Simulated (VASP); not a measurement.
Computed with PBE GGA, VASP's PBE PAW potentials (set 64) (plane waves; VASP 6.6.1).

VASP input:

KPOINTS:
```
Automatic mesh
0
Gamma
1 1 1
0 0 0
```

POSCAR:
```
Na31Cl31
1
   11.3688618036     0.0000000000     0.0000000000
    0.0000000000    11.3688618036    -0.0000000000
   -0.0000000000    -0.0000000000    11.3688618036
Na Cl
31 31
Direct
  0.5000000000   0.0000000000   0.0000000000
  0.7500000000   0.2500000000   0.0000000000
  0.7500000000   0.0000000000   0.2500000000
  0.0000000000   0.0000000000   0.0000000000
  0.2500000000   0.2500000000   0.0000000000
  0.5000000000   0.5000000000   0.0000000000
  0.7500000000   0.7500000000   0.0000000000
  0.2500000000   0.0000000000   0.2500000000
  0.5000000000   0.2500000000   0.2500000000
  0.7500000000   0.5000000000   0.2500000000
  0.5000000000   0.0000000000   0.5000000000
  0.7500000000   0.2500000000   0.5000000000
  0.7500000000   0.0000000000   0.7500000000
  0.0000000000   0.5000000000   0.0000000000
  0.2500000000   0.7500000000   0.0000000000
  0.0000000000   0.2500000000   0.2500000000
  0.2500000000   0.5000000000   0.2500000000
  0.5000000000   0.7500000000   0.2500000000
  0.0000000000   0.0000000000   0.5000000000
  0.2500000000   0.2500000000   0.5000000000
  0.7500000000   0.7500000000   0.5000000000
  0.2500000000   0.0000000000   0.7500000000
  0.5000000000   0.2500000000   0.7500000000
  0.7500000000   0.5000000000   0.7500000000
  0.0000000000   0.7500000000   0.2500000000
  0.0000000000   0.5000000000   0.5000000000
  0.2500000000   0.7500000000   0.5000000000
  0.0000000000   0.2500000000   0.7500000000
  0.2500000000   0.5000000000   0.7500000000
  0.5000000000   0.7500000000   0.7500000000
  0.0000000000   0.7500000000   0.7500000000
  0.7500000000   0.2500000000   0.2500000000
  0.0000000000   0.5000000000   0.2500000000
  0.0000000000   0.2500000000   0.5000000000
  0.2500000000   0.2500000000   0.2500000000
  0.7500000000   0.7500000000   0.2500000000
  0.0000000000   0.0000000000   0.2500000000
  0.5034730000   0.2479190000   0.5038240000
  0.7543050000   0.4983450000   0.4971540000
  0.0000000000   0.7500000000   0.5000000000
  0.7500000000   0.2500000000   0.7500000000
  0.0000000000   0.5000000000   0.7500000000
  0.0000000000   0.2500000000   0.0000000000
  0.2500000000   0.7500000000   0.2500000000
  0.5000000000   0.0000000000   0.2500000000
  0.2505850000   0.5014550000   0.4987850000
  0.5013270000   0.7499660000   0.4964330000
  0.7500000000   0.0000000000   0.5000000000
  0.2500000000   0.2500000000   0.7500000000
  0.5018720000   0.4963770000   0.7532060000
  0.7500000000   0.7500000000   0.7500000000
  0.0000000000   0.0000000000   0.7500000000
  0.5000000000   0.2500000000   0.0000000000
  0.7500000000   0.5000000000   0.0000000000
  0.0000000000   0.7500000000   0.0000000000
  0.2500000000   0.0000000000   0.5000000000
  0.2500000000   0.7500000000   0.7500000000
  0.5000000000   0.0000000000   0.7500000000
  0.2500000000   0.5000000000   0.0000000000
  0.5000000000   0.7500000000   0.0000000000
  0.7500000000   0.0000000000   0.0000000000
  0.2500000000   0.0000000000   0.0000000000
```

### INCAR
```
SYSTEM = Na31Cl31
PREC = Normal
ENCUT = 400
EDIFF = 1E-5
NELM = 100
ALGO = Fast
LREAL = Auto
LASPH = .TRUE.
ISMEAR = 0
SIGMA = 0.05
GGA = PE
LWAVE = .FALSE.
LCHARG = .FALSE.
NELMIN = 4
ISYM = 0
IBRION = 2
ISIF = 2
NSW = 60
EDIFFG = -0.03
```

POTCAR, in this order: Na_pv Cl (PBE.64 set). Program: vasp_gam.

The supercell is sampled at Γ alone, which is coarse: total energies, pressure and levels can be off, energies of defects by several tenths of an eV.

Question: Predict the energy per atom (σ→0).

Answer: 
```
Item                            Value
---------------------  --------------
energy per atom (σ→0)  -3.370 eV/atom
```

**OSZICAR**
```
...
DAV:   1    -0.208930220094E+03    0.27297E-02   -0.13938E+00   568   0.169E+00    0.299E-01
RMM:   2    -0.208933094810E+03   -0.28747E-02   -0.32212E-02   670   0.368E-01    0.111E-01
RMM:   3    -0.208933691002E+03   -0.59619E-03   -0.62247E-03   640   0.160E-01    0.970E-02
RMM:   4    -0.208933700685E+03   -0.96825E-05   -0.58002E-04   706   0.603E-02    0.719E-02
RMM:   5    -0.208933663806E+03    0.36879E-04   -0.74081E-05   447   0.158E-02    0.489E-02
RMM:   6    -0.208933675865E+03   -0.12059E-04   -0.29676E-04   479   0.191E-02    0.209E-02
RMM:   7    -0.208933671442E+03    0.44231E-05   -0.16378E-05   355   0.947E-03
  12 F= -.20893367E+03 E0= -.20893367E+03  d E =-.731505E-03
```

The cell is a supercell with a defect, built from NaCl (rock salt): vac_Na-vac_Cl. The run is not spin-polarised, so no state with unpaired spins was tried.
